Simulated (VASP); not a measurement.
All values below come from LDA (Ceperley-Alder, Perdew-Zunger), VASP's LDA PAW potentials (set 64) (plane waves; VASP).

A VASP calculation is set up with these files.

### KPOINTS
```
Regular mesh
0
G
10 10 7
0 0 0
```

**INCAR**
```
# general
SYSTEM  = PtTe2
PREC    = Accurate
ENCUT   = 300
LREAL   = .FALSE.
LASPH   = .TRUE.

# electronic loop
EDIFF   = 1E-6
NELM    = 100
ALGO    = Normal
LMAXMIX = 6

# smearing
ISMEAR  = 0
SIGMA   = 0.2

# ions
ISIF    = 2

# output
LWAVE   = .FALSE.
LCHARG  = .FALSE.
```

**POSCAR**
```
PtTe2
4.030
  0.5000000000  -0.8660253102   0.0000000000
  0.5000000000   0.8660253102   0.0000000000
  0.0000000000   0.0000000000   1.2952853598
Te Pt
2 1
Cartesian
  0.5000000000   0.2886756807   0.3290024814
  0.5000000000  -0.2886756807   0.9662828784
  0.0000000000   0.0000000000   0.0000000000
```

POTCAR, in this order: Te Pt (LDA.64 set). Program: vasp_std.

Unless said otherwise, spin-orbit coupling is left out, though it shifts the bands of the heavy elements here.

**Question.** What does the run give for the energy per atom (σ→0), band gap (on the k-mesh)?

**Answer.** 
The energy per atom (σ→0) is -5.457 eV/atom and the band gap (on the k-mesh) is none (metal, semimetal or under 0.01 eV).

OSZICAR:
```
...
DAV:   7    -0.164222251478E+02    0.10894E+00   -0.60140E-01  2442   0.796E+00    0.377E+00
DAV:   8    -0.163867424895E+02    0.35483E-01   -0.79221E-02  2652   0.253E+00    0.927E-01
DAV:   9    -0.163849541241E+02    0.17884E-02   -0.92121E-03  2715   0.837E-01    0.443E-01
DAV:  10    -0.163849339063E+02    0.20218E-04   -0.13170E-03  2736   0.291E-01    0.991E-02
DAV:  11    -0.163848867058E+02    0.47200E-04   -0.20596E-04  2680   0.132E-01    0.353E-02
DAV:  12    -0.163848874957E+02   -0.78989E-06   -0.17016E-05  2813   0.279E-02    0.306E-02
DAV:  13    -0.163848867600E+02    0.73572E-06   -0.16826E-06  1485   0.885E-03
   1 F= -.16384887E+02 E0= -.16371801E+02  d E =-.261709E-01
```

The structure is a typed PtTe2 crystal. The cell was not relaxed at this level. The run is one of a series of settings (GGA removed, POTCAR Te Pt (LDA.64 set) against the base run), some of them coarse on purpose.
